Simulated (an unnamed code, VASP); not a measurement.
# Ge6H (H-terminated Ge(111)) in two plane-wave programs, part 2 of 3

Wanted: the spread between two codes on one cell, functional and k mesh. The structure shown is the end of the VASP relaxation below.

VASP 6.6.1 and the unnamed code.

So far: Set-up; VASP: relaxation, PBE.

## Step 3: unnamed code: single point, PBE

Level of this step: the unnamed code beside VASP: Kohn-Sham DFT, plane waves, PBE (unnamed code).

The unnamed code runs on its default PAW (the set named soft_2) files.

The same cell, functional, mesh and smearing now go to the unnamed code, which takes its cutoff from its data sets.

input.yaml reads:

```yaml
crystal:
  lattice:
    - [4.09342654, 0.0, 0.0]
    - [2.04671327, 3.54501137, 0.0]
    - [0.0, 0.0, 36.66691105]
  atoms:
    - { symbol: Ge, position: [0.0, 0.0, 0.26170497] }
    - { symbol: Ge, position: [0.33333333, 0.33333333, 0.28328229] }
    - { symbol: Ge, position: [0.33333333, 0.33333333, 0.35135852] }
    - { symbol: Ge, position: [0.66666667, 0.66666667, 0.37417574] }
    - { symbol: Ge, position: [0.66666667, 0.66666667, 0.442639] }
    - { symbol: Ge, position: [0.0, 0.0, 0.46572944] }
    - { symbol: Ge, position: [0.0, 0.0, 0.53427056] }
    - { symbol: Ge, position: [0.33333333, 0.33333333, 0.557361] }
    - { symbol: Ge, position: [0.33333333, 0.33333333, 0.62582426] }
    - { symbol: Ge, position: [0.66666667, 0.66666667, 0.64864148] }
    - { symbol: Ge, position: [0.66666667, 0.66666667, 0.71671771] }
    - { symbol: Ge, position: [0.0, 0.0, 0.73829503] }
    - { symbol: H, position: [0.0, 0.0, 0.21875644] }
    - { symbol: H, position: [0.0, 0.0, 0.78124356] }
hamiltonian:
  xc: pbe
  pseudopotentials: { kind: paw }
kpoints:
  mp_grid: { grid: [9, 9, 1] }
scf:
  occupations: { method: gaussian, width: 0.03 }
  n_extra_bands: 7
efield:
  axis: 3
  dipole_correction: true
  ramp_width: 0.04
output:
  forces: true
  eigenvalues: true
```

Run with:

```console
> dft run input.yaml --threads 4 --pin off --max-ram 9216MiB --backend cpu --events-out ev --progress --plain --runs-dir out
```

Numbers of over 12 decimals in the logs are rounded to 6 here.

Log:

```text
scf.n_extra_bands = 7 over 85 filled bands (N_el = 170.0): the run solves 92 bands
Engine: dft, aarch64-unknown-linux-gnu
Pseudopotentials: kind: paw
Pseudopotential: Ge, paw, valence charge 14, recommended cutoff 420 eV (normal), Ge.paw
Pseudopotential: H, paw, valence charge 1, recommended cutoff 420 eV (normal), H.paw
Functional definition: PBE
  parameter kappa = 0.804
  parameter beta = 0.066725
  exchange = pbe_x(kappa = kappa, mu = beta*pi^2/3)
  correlation = pbe_c(beta = beta)
Crystal: 14 atoms, lattice volume = 532.082 Å³
Basis set: ecut = 420 eV, 10299 PW (Γ), exchange–correlation on 60×60×500 points (8 copies of the dense FFT grid, shifted against one another)
Bands: 92, of which v1, the nominal top of the filled ones, is band 85 counted from 1 (84 counted from 0)
Symmetry: 6 space group operations
k-points: 12 of 81 (time reversal used)
Non-local potential: Ge, projectors of the file, l = 0: 2, l = 1: 2, l = 2: 3, l = 3: 1
Non-local potential: H, projectors of the file, l = 0: 2, l = 1: 1
PAW form: soft (Blöchl's): semilocal exchange-correlation on the pseudo side does not see the compensation charge
PAW one-centre angular grid: Ge, 590 points (default); XC on 64 Gauss nodes
PAW one-centre angular grid: H, 110 points (default); XC on 64 Gauss nodes
Initial density: superposition of atomic densities (neutral atoms: chi_scale 0, normalization atom), corrected by the library's trained network
Initial wavefunctions: pseudopotential atomic-orbital guess
Functional: x = pbe(κ = 0.804, μ = 0.219515), c = pbe(β = 0.066725)
SCF iter   1: F=—  HF=-51571.023078 eV  |F-HF|=—  |Δ(HF+E_count)|=         —  Δρ=1.39e-3  dr2=4.41e-2  ethr=1.77e-3  p=-0.000 e·Å  D=-7.45e-14 V/Å  ΔV_dip=0.00 eV  dr2_dipole=1.88e-7  V_vac-E_F(+/−)=4.49/4.49 eV  ⟨swp⟩=6.1  Hψ=4118  notcnv=0
efield: sawtooth ramp at fractional position 0.9800 (placed from the atoms, in the widest stretch of the axis that holds none; the zero of the levels goes with the place), width 0.0400; the density the first Hamiltonian is built on has a dipole p = -0.000 e·Å; the dipole correction subtracts the counter field D = -7.45e-14 V/Å, which shifts the + side's vacuum level by +0.00 eV against the − side's; the planar-averaged density in the ramp window peaks in size at 6.9e-6 e/Å³
preconditioner: auto → LDOS  [insulator: Δε(μ)=0.117 eV  Ē_g=20.783 eV  σ=0.030 eV  W_gap=0.58  n_scr=128 (ndim 8)  ℏωp=21.0 eV  f_vac=0.436  D(μ)=1.19/eV (n_scr^D=6)  ε∞_Penn≈2.0  β→1.0]
SCF iter   2: F=—  HF=-51571.024789 eV  |F-HF|=—  |Δ(HF+E_count)|=   1.71e-3  Δρ=1.04e-3  dr2=5.98e-2  ethr=2.60e-5  p=-0.000 e·Å  D=-1.19e-5 V/Å  ΔV_dip=0.00 eV  dr2_dipole=1.02e-7  V_vac-E_F(+/−)=4.51/4.51 eV  ⟨swp⟩=3.0  Hψ=1924  notcnv=0  defer=20
SCF iter   3: F=—  HF=-51571.019941 eV  |F-HF|=—  |Δ(HF+E_count)|=   4.85e-3  Δρ=5.86e-4  dr2=1.93e-2  ethr=2.60e-5  p=-0.000 e·Å  D=-6.43e-6 V/Å  ΔV_dip=0.00 eV  dr2_dipole=4.06e-8  V_vac-E_F(+/−)=4.29/4.29 eV  ⟨swp⟩=3.3  Hψ=1469  notcnv=0  defer=20
SCF iter   4: F=—  HF=-51571.017107 eV  |F-HF|=—  |Δ(HF+E_count)|=   2.83e-3  Δρ=1.55e-4  dr2=9.94e-4  ethr=1.14e-5  p=-0.000 e·Å  D=-4.69e-6 V/Å  ΔV_dip=0.00 eV  dr2_dipole=1.42e-8  V_vac-E_F(+/−)=4.37/4.37 eV  ⟨swp⟩=1.8  Hψ=1351  notcnv=0  defer=20
SCF iter   5: F=—  HF=-51571.016959 eV  |F-HF|=—  |Δ(HF+E_count)|=   1.48e-4  Δρ=3.38e-5  dr2=1.92e-5  ethr=5.85e-7  p=-0.000 e·Å  D=-3.57e-6 V/Å  ΔV_dip=0.00 eV  dr2_dipole=6.43e-9  V_vac-E_F(+/−)=4.38/4.38 eV  ⟨swp⟩=2.0  Hψ=1321  notcnv=0  defer=20
SCF iter   6: F=—  HF=-51571.016939 eV  |F-HF|=—  |Δ(HF+E_count)|=   1.97e-5  Δρ=1.73e-5  dr2=6.21e-6  ethr=1.13e-8  p=-0.000 e·Å  D=-1.68e-6 V/Å  ΔV_dip=0.00 eV  dr2_dipole=1.56e-9  V_vac-E_F(+/−)=4.38/4.38 eV  ⟨swp⟩=2.6  Hψ=2034  notcnv=0  defer=20
SCF iter   7: F=—  HF=-51571.016938 eV  |F-HF|=—  |Δ(HF+E_count)|=   8.62e-7  Δρ=5.17e-6  dr2=1.79e-7  ethr=3.65e-9  p=-0.000 e·Å  D=-1.14e-6 V/Å  ΔV_dip=0.00 eV  dr2_dipole=6.43e-10  V_vac-E_F(+/−)=4.38/4.38 eV  ⟨swp⟩=2.8  Hψ=2022  notcnv=0  defer=20
SCF iter   8: F=-51571.016939 eV  HF=-51571.016939 eV  |F-HF|=9.81e-9  |Δ(HF+E_count)|=   1.06e-7  Δρ=1.61e-6  dr2=1.74e-8  ethr=5.88e-11  p=-0.000 e·Å  D=-6.03e-7 V/Å  ΔV_dip=0.00 eV  dr2_dipole=1.78e-10  V_vac-E_F(+/−)=4.38/4.38 eV  ⟨swp⟩=9.9  Hψ=4169  notcnv=0
SCF 1 converged in 8 iterations: F = -51571.016939 eV  dr2 = 1.74e-8
  greatest PAW one-centre occupation: 0.998 electrons in one spin orbital (limit 2), on the Ge atom at site 0 (counted from 0), in its partial waves of l = 2
SCF converged after 8 iterations
Free energy (F): -51571.016939 eV
Harris-Foulkes:  -51571.016939 eV  (|F-HF|=9.81e-9)
Internal energy: -51571.016423 eV  (E = F + TS)
E sigma→0 (E₀):  -51571.016681 eV
Entropy (-TS):   -0.000516 eV (-0.037 meV/atom)
Fermi energy:    2.260549 eV
Dipole field:    D = 0.000010 V/Å  (p = 0.000031 e·Å, saw-weighted, corrected)
Work function:   Φ+ = 4.3835 eV   Φ− = 4.3838 eV
Levels:          The Fermi level and band energies are counted from a zero that moves with the ramp; work functions are not
--- Per-component energies (eV) ---
  E_band       = -2826.996924
  E_kinetic    = 1353.769627
  E_local      = -254571.408899  (includes V_loc(G=0)·N_el)
  E_nonlocal   = 5022.444668
  E_hartree    = 124956.803491
  E_xc         = -919.132474
  E_vxc        = -790.787840  (∫ρ·V_xc dr)
  E_paw        = -24238.469501  (= ΣΔE_a)
  E_vpaw       = -3754.646117  (= ΣTr[D̂ρ^β])
  E_aug_tail   = 0.001542  (compensation charges beyond the density's cutoff)
  E_efield     = 0.000000  (sawtooth field / dipole correction)
  E_vefield    = 0.000000  (∫n·V_field dr)
  E_ewald      = 96824.975123
  E_smearing   = -0.000516  (= −TS)
  E_closure    = 0.000000  (closes the sum)
  Σ components = -51571.016939   (vs F -51571.016939, Δ=0.00e0)
--- Forces (eV/Å), atoms counted from 1 ---
  atom   1  Ge    -0.00000000     0.00000000    -0.11802296
  atom   2  Ge    -0.00000000    -0.00000000     0.00789634
  atom   3  Ge     0.00000000     0.00000000     0.00102022
  atom   4  Ge    -0.00000000    -0.00000000     0.03010118
  atom   5  Ge    -0.00000000     0.00000000     0.03021249
  atom   6  Ge     0.00000000    -0.00000000    -0.01964556
  atom   7  Ge    -0.00000000     0.00000000     0.01964718
  atom   8  Ge     0.00000000    -0.00000000    -0.03021285
  atom   9  Ge    -0.00000000     0.00000000    -0.03009859
  atom  10  Ge    -0.00000000    -0.00000000    -0.00102207
  atom  11  Ge    -0.00000000     0.00000000    -0.00789402
  atom  12  Ge     0.00000000    -0.00000000     0.11802093
  atom  13  H      0.00000000    -0.00000000     0.20656419
  atom  14  H     -0.00000000     0.00000000    -0.20656435
  max |Σ_I F_I| component: 2.13e-6 eV/Å
--- Band table (eV; the first three rows and the last of 12) ---
  k-point 0: bands = [... 81 lower, 1.9938, 1.9938, 2.2441, 2.2441, 2.2638, 2.3637, 2.4672, 2.6440, ... 3 higher]
  k-point 1: bands = [... 81 lower, 1.4722, 1.6829, 1.7878, 2.0471, 3.3139, 3.4232, 3.5047, 3.6536, ... 3 higher]
  k-point 2: bands = [... 81 lower, 0.9988, 1.3038, 1.3345, 1.6048, 3.2048, 3.6720, 3.8391, 3.8681, ... 3 higher]
  k-point 11: bands = [... 81 lower, -0.1937, -0.0181, 0.0661, 0.0661, 4.0578, 4.0578, 4.0710, 4.8054, ... 3 higher]
```

The job ended after 16 s (4 threads of Arm Neoverse V1, shared host; peak memory 1.4 GiB; 63 s of CPU time).

## Step 4: Side by side

Known differences besides the potentials themselves: the data sets hold 170 valence electrons in the unnamed code (default PAW (the set named soft_2) files) and 50 in VASP; the cutoff is 420 eV in the unnamed code and 320 eV in VASP (PREC = Normal, projectors in real space); VASP leaves aspherical gradient terms in its spheres out (LASPH is not set), the unnamed code keeps them. Total energies have different zeros and are not compared.

At this near-relaxed geometry the largest component of a force difference is 179 meV/Å. VASP's last cycles still show a density residual of 2e-03, so its state may not be settled.

## Step 5: What the set-up changes

Further runs change the set-up of one program: the unnamed code's method, potentials or start, or VASP's data sets, cutoff or form of LDA. The table gives the unnamed code less VASP for each quantity, since a change that brings one quantity closer may part another.

| run | r.m.s. force difference (meV/Å) |
| --- | --- |
| as above | 46 |
| norm-conserving potentials (cutoff 1061 eV) | 46 |

The further unnamed-code run took 73 s on 4 threads of Arm Neoverse V1, shared host.

## Step 6: unnamed code: band structure, PBE

The same path points are solved in both programs, so levels can be compared one by one.

input.yaml reads:

```yaml
crystal:
  lattice:
    - [4.0934265369, 0.0, 0.0]
    - [2.0467132684, 3.5450113694, 0.0]
    - [0.0, 0.0, 36.666911051]
  atoms:
    - { symbol: Ge, position: [0.0, 0.0, 0.261704972] }
    - { symbol: Ge, position: [0.33333333, 0.33333333, 0.2832822904] }
    - { symbol: Ge, position: [0.33333333, 0.33333333, 0.3513585219] }
    - { symbol: Ge, position: [0.66666667, 0.66666667, 0.3741757417] }
    - { symbol: Ge, position: [0.66666667, 0.66666667, 0.4426390032] }
    - { symbol: Ge, position: [0.0, 0.0, 0.4657294368] }
    - { symbol: Ge, position: [0.0, 0.0, 0.5342705632] }
    - { symbol: Ge, position: [0.33333333, 0.33333333, 0.5573609968] }
    - { symbol: Ge, position: [0.33333333, 0.33333333, 0.6258242583] }
    - { symbol: Ge, position: [0.66666667, 0.66666667, 0.6486414781] }
    - { symbol: Ge, position: [0.66666667, 0.66666667, 0.7167177096] }
    - { symbol: Ge, position: [0.0, 0.0, 0.738295028] }
    - { symbol: H, position: [0.0, 0.0, 0.2187564406] }
    - { symbol: H, position: [0.0, 0.0, 0.7812435594] }
hamiltonian:
  xc: pbe
  pseudopotentials: { kind: paw }
kpoints:
  mp_grid: { grid: [9, 9, 1] }
  band_path:
    path:
      - [0.0, 0.0, 0.0]
      - [0.0, -0.03846, 0.0]
      - [0.0, -0.07692, 0.0]
      - [0.0, -0.15385, 0.0]
      - [0.0, -0.19231, 0.0]
      - [0.0, -0.26923, 0.0]
      - [0.0, -0.30769, 0.0]
      - [0.0, -0.34615, 0.0]
      - [0.0, -0.42308, 0.0]
      - [0.0, -0.46154, 0.0]
      - [0.0, -0.5, 0.0]
      - [0.02564, -0.48718, 0.0]
      - [0.05128, -0.47436, 0.0]
      - [0.10256, -0.44872, 0.0]
      - [0.12821, -0.4359, 0.0]
      - [0.17949, -0.41026, 0.0]
      - [0.20513, -0.39744, 0.0]
      - [0.25641, -0.37179, 0.0]
      - [0.28205, -0.35897, 0.0]
      - [0.30769, -0.34615, 0.0]
      - [0.33333, -0.33333, 0.0]
      - [0.30769, -0.30769, 0.0]
      - [0.25641, -0.25641, 0.0]
      - [0.23077, -0.23077, 0.0]
      - [0.20513, -0.20513, 0.0]
      - [0.15385, -0.15385, 0.0]
      - [0.12821, -0.12821, 0.0]
      - [0.07692, -0.07692, 0.0]
      - [0.05128, -0.05128, 0.0]
      - [0.0, 0.0, 0.0]
    npoints: 1
scf:
  occupations: { method: gaussian, width: 0.03 }
  n_extra_bands: 13
efield:
  axis: 3
  dipole_correction: true
  ramp_width: 0.04
output:
  forces: true
  eigenvalues: true
```

Log:

```text
[...]
Crystal: 14 atoms, lattice volume = 532.082 Å³
Basis set: ecut = 420 eV, 10299 PW (Γ), exchange–correlation on 60×60×500 points (8 copies of the dense FFT grid, shifted against one another)
Bands: 98, of which v1, the nominal top of the filled ones, is band 85 counted from 1 (84 counted from 0)
Symmetry: 6 space group operations
[...]
k-point 0: bands = [... 81 lower, 1.9938, 1.9938, 2.2441, 2.2441, 2.2639, 2.3637, 2.4672, 2.6440, ... 9 higher]
  k-point 1: bands = [... 81 lower, 1.4722, 1.6829, 1.7879, 2.0471, 3.3139, 3.4232, 3.5047, 3.6536, ... 9 higher]
  k-point 2: bands = [... 81 lower, 0.9988, 1.3038, 1.3345, 1.6048, 3.2048, 3.6720, 3.8391, 3.8681, ... 9 higher]
  k-point 11: bands = [... 81 lower, -0.1937, -0.0181, 0.0661, 0.0661, 4.0578, 4.0578, 4.0710, 4.8054, ... 9 higher]
[key lines of the parts left out:]
SCF converged after 8 iterations
Free energy (F): -51571.016939 eV
Fermi energy:    2.260558 eV
Dipole field:    D = 0.000011 V/Å  (p = 0.000032 e·Å, saw-weighted, corrected)
Work function:   Φ+ = 4.3835 eV   Φ− = 4.3839 eV
```

Elapsed: 47 s, on 4 threads; peak memory 1.9 GiB.

(Continued in part 3 of 3.)

[Lines on the potential files, build, host, timing and source positions are cut from VASP's logs without a mark.]

[Logs are printed without paths, hosts, clocks, repeated set-up lines and the standing remarks that a program may print on its own settings, such as how far it seeks lower states.]

[Hosts, paths, dates, database ids (printed as entryN), source tags and the programs' standing remarks are cut or masked in the printed files.]
